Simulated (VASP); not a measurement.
# Sb2Os (P1) in VASP: single point with PBE

Aim: the single point of Sb2Os with PBE.

Program: VASP 6.6.1. These are calculated values, not measurements. Logs are shortened: lines on timing, memory, paths and dates and some standing lists are left out, and cuts for length are marked.

**1. The cell of the first run**

The typed cell holds 6 atoms: a = 5.976 Å, b = 6.736 Å, c = 3.217 Å, α = 87.39°, β = 88.14°, γ = 88.59°.

**2. Single point, PBE**

Input file INCAR:

```
SYSTEM = Sb2Os
  PREC = Accurate
  ENCUT = 520
  EDIFF = 1E-6
  ISMEAR = -1
  SIGMA = 0.05
  LREAL = .FALSE.
  LASPH = .TRUE.
  NELM = 120
  ALGO = Normal
  ISIF = 2
  LWAVE = .FALSE.
  LCHARG = .FALSE.
  GGA = PE
  NBANDS = 27
  GGA_COMPAT = .FALSE.
```

Input file KPOINTS:

```
Automatic mesh
0
G
  3 2 5
  0 0 0
```

Input file POSCAR:

```
Sb2Os
1.0
    5.9752840000      0.0723800000      0.0961980000
    0.0814700000      6.7336630000      0.1524550000
    0.0519910000      0.0732010000      3.2158240000
Os Sb
2 4
Direct
    0.9960092536      1.0011129940      0.0239112030
    0.4931623998      0.4904731068      0.4942732208
    0.1993302111      0.3591551109      0.9980191204
    0.8167811094      0.6379966542     -0.0133615798
    0.6765998062      0.1387317955      0.5043858420
    0.3156155047      0.8668055035      0.5113400443
```

Potentials or basis: VASP PAW PBE potentials, release 64 (Os, Sb).

Started as:

```
> cat potpaw_PBE.64/Os/POTCAR potpaw_PBE.64/Sb/POTCAR > POTCAR
> mpirun -np 1 vasp_std > vasp.out
```

OUTCAR:

```text
SYSTEM = Sb2Os
   PREC = Accurate
   ENCUT = 520
   EDIFF = 1E-6
   ISMEAR = -1
   LREAL = .FALSE.
   LASPH = .TRUE.
   NELM = 120
   ISIF = 2
   GGA = PE

 ion  position               nearest neighbor table
   1  0.996  0.001  0.024-   5 2.60   6 2.63   6 2.65   5 2.70   4 2.70   3 2.72
   2  0.493  0.490  0.494-   3 2.50   5 2.59   3 2.61   4 2.67   6 2.73   4 2.77
   3  0.199  0.359  0.998-   2 2.50   2 2.61   1 2.72   4 2.92   5 3.55   5 3.59   6 3.70   6 3.77
                             6 3.77   5 3.78
   4  0.817  0.638  0.987-   2 2.67   1 2.70   2 2.77   3 2.92   6 3.65   6 3.68   6 3.73   5 3.74
                             5 3.78
   5  0.677  0.139  0.504-   2 2.59   1 2.60   1 2.70   6 2.86   3 3.55   3 3.59   4 3.74   3 3.78
                             4 3.78
   6  0.316  0.867  0.511-   1 2.63   1 2.65   2 2.73   5 2.86   4 3.65   4 3.68   3 3.70   4 3.73
                             3 3.77   3 3.77

  LATTYP: Found a triclinic cell.
 ALAT       =    15.8795491511
 B/A-ratio  =     0.4241859303
 C/A-ratio  =     0.4215853258
 COS(alpha) =     0.0000319281
 COS(beta)  =     0.5130858928
 COS(gamma) =     0.8391539303

  Lattice vectors:

 A1 = (   6.0342420000,  13.3933040000,  -6.0305400000)
 A2 = (   0.0814700000,   6.7336630000,   0.1524550000)
 A3 = (   5.9232930000,  -0.0008210000,  -3.1196260000)

Analysis of symmetry for initial positions (statically):
=====================================================================
 Subroutine PRICEL returns:
 Original cell was already a primitive cell.

 Routine SETGRP: Setting up the symmetry group for a
 triclinic supercell.

 Subroutine GETGRP returns: Found  1 space group operations
 (whereof  1 operations were pure point group operations)
 out of a pool of  2 trial point group operations.

The static configuration has the point symmetry C_1 .

Analysis of symmetry for dynamics (positions and initial velocities):
=====================================================================
 Subroutine PRICEL returns:
 Original cell was already a primitive cell.

 Routine SETGRP: Setting up the symmetry group for a
 triclinic supercell.

 Subroutine GETGRP returns: Found  1 space group operations
 (whereof  1 operations were pure point group operations)
 out of a pool of  2 trial point group operations.

The dynamic configuration has the point symmetry C_1 .

 Subroutine INISYM returns: Found  1 space group operations
[... 96 lines left out ...]
   EDIFF  = 0.1E-05   stopping-criterion for ELM
   LREAL  =      F    real-space projection
   EDIFFG = 0.1E-04   stopping-criterion for IOM
   NSW    =      0    number of steps for IOM
   IBRION =     -1    ionic relax: 0-MD 1-quasi-New 2-CG
   NFREE  =      0    steps in history (QN), initial steepest desc. (CG)
   ISIF   =      2    stress and relaxation
   ISYM   =      2    0-nonsym 1-usesym 2-fastsym
   POTIM  = 0.5000    time-step for ionic-motion
   TEBEG  =    0.0;   TEEND  =   0.0 temperature during run
   PSTRESS=    0.0 pullay stress
   NELECT =      36.0000    total number of electrons
   NUPDOWN=      -1.0000    fix difference up-down
   EMIN   =  10.00;   EMAX   =-10.00  energy-range for DOS
   EFERMI =   0.00;   METHOD = LEGACY
   ISMEAR =    -1;   SIGMA  =   0.05  broadening in eV -4-tet -1-fermi 0-gaus
   EFERMI_NEDOS =   21; number of points for ismear=-14 and -15
   IALGO  =     38    algorithm
   IMIX   =      4    mixing-type and parameters
     AMIX     =   0.40;   BMIX     =  1.00
     AMIX_MAG =   1.60;   BMIX_MAG =  1.00
  volume/ion in A,a.u.               =      21.55       145.40
  Fermi-wavevector in a.u.,A,eV,Ry     =   1.069073  2.020254 15.550320  1.142916
  Thomas-Fermi vector in A             =   2.204741
   LORBIT       =      0    0 simple, 1 ext, 2 COOP (PROOUT), +10 PAW based schemes
   GGA     = PE    functional components
   LHFCALC =     F    Hartree Fock is set to
   AEXX    =    0.0000 exact exchange contribution
   IVDW    =     0    specifies the selected vdW correction
   LEPSILON=     F    determine dielectric tensor
   LRPA    =     F    only Hartree local field effects (RPA)
 non-spin polarized calculation
  energy-cutoff  :      520.00
  volume of cell :      129.27
 maximum number of plane-waves:      3496
 NGX is ok and might be reduce to    48
   NGX = 23   NGY = 25   NGZ = 11

 number of electron      35.9999997 magnetization

 Free energy of the ion-electron system (eV)
  ---------------------------------------------------
  ext. energy  EPLUGINS =         0.00000000
  ---------------------------------------------------
  free energy    TOTEN  =       -38.67576098 eV

  energy without entropy =      -38.67415746  energy(sigma->0) =      -38.67495922

 E-fermi :   8.8401     XC(G=0): -11.1750

 val. band max:        8.6162333950   @ k =   0.0000   0.5000   0.2000
 cond. band min:       9.0307378567   @ k =  -0.0000  -0.0000   0.2000
 fundamental gap:      0.4145044617
 Fermi energy:         8.8401074473

 k-point     1 :       0.0000    0.0000    0.0000
  band No.  band energies     occupation
      1      -4.0166      2.00000
      2      -1.8573      2.00000
      3      -0.8212      2.00000
      4      -0.4546      2.00000
      5       2.0974      2.00000
      6       3.2032      2.00000
[... 469 lines left out ...]
     26      13.1624      0.00000
     27      13.5820      0.00000

------------------------ aborting loop because EDIFF is reached ----------------------------------------

  FORCE on cell =-STRESS in cart. coord.  units (eV):
  Direction    XX          YY          ZZ          XY          YZ          ZX
  --------------------------------------------------------------------------------------
  -------------------------------------------------------------------------------------
  Total        5.0596593      1.3836800      4.9047709     -1.5111024     -2.2818018     -3.6983949
  in kB       62.7085112     17.1490817     60.7888528    -18.7283323    -28.2802430    -45.8372442
  external PRESSURE =      46.8821485 kB  Pullay stress =       0.0000000 kB

 VOLUME and BASIS-vectors are now :
 -----------------------------------------------------------------------------
  energy-cutoff  :      520.00
  volume of cell :      129.27
      direct lattice vectors                 reciprocal lattice vectors
     5.975284000  0.072380000  0.096198000     0.167422726 -0.001965363 -0.002662026
     0.081470000  6.733663000  0.152455000    -0.001746079  0.148604653 -0.003354421
     0.051991000  0.073201000  3.215824000    -0.004925497 -0.006986221  0.311200949

 POSITION                                       TOTAL-FORCE (eV/Angst)
 -----------------------------------------------------------------------------------
      5.95277      0.08134      0.17288         0.069703     -0.004851     -0.762828
      3.01244      3.37456      1.71171         1.332899      1.612833     -0.175422
      1.27220      2.50591      3.28338        -2.159463     -0.963443      0.662070
      4.98377      4.42740      3.34869         0.289984      0.214073      0.048813
      4.08040      1.02007      1.70825         0.201002      0.072805      0.250401
      1.98310      5.89705      1.80689         0.265876     -0.931416     -0.023034
 -----------------------------------------------------------------------------------
    total drift:                                0.000074      0.000047      0.000066

  FREE ENERGIE OF THE ION-ELECTRON SYSTEM (eV)
  ---------------------------------------------------
  free  energy   TOTEN  =       -38.6757609804 eV

  energy  without entropy=      -38.6741574616  energy(sigma->0) =      -38.67495922
```

Run time: 1.8 min. Hardware: 1 thread of AMD EPYC 7R13 (Zen 3), shared host; peak memory 0.22 GiB.

Results:

| Item | Value |
| --- | --- |
| Free energy | -38.6758 eV |
| Pressure | 4.7 GPa |
| Largest force | 2.456 eV/Å |
| Band gap on the k mesh | 0.41 eV (least direct gap 0.73 eV) |

Forces in eV/Å, atoms in the order of the input:
```
Os   0.070 -0.005 -0.763
Os   1.333  1.613 -0.175
Sb  -2.159 -0.963  0.662
Sb   0.290  0.214  0.049
Sb   0.201  0.073  0.250
Sb   0.266 -0.931 -0.023
```

Levels at points of the mesh, in eV from the valence-band top:
| k point | band 15 | band 16 | band 17 | band 18 | band 19 | band 20 | band 21 | band 22 |
| --- | --- | --- | --- | --- | --- | --- | --- | --- |
| (0.00, 0.00, 0.00) | -1.11 | -0.57 | -0.49 | -0.42 | 2.23 | 2.32 | 3.46 | 3.80 |
| (0.00, 0.50, 0.00) | -0.71 | -0.52 | -0.46 | -0.32 | 2.33 | 2.46 | 2.83 | 3.10 |

Caveat: the k points lie up to 0.47 Å⁻¹ apart; spin-orbit coupling is left out, which moves the levels of the heavy elements; forces of over 1 eV/Å act on the atoms, so gaps and moduli don't describe the material at rest. A k mesh can miss the band edges.
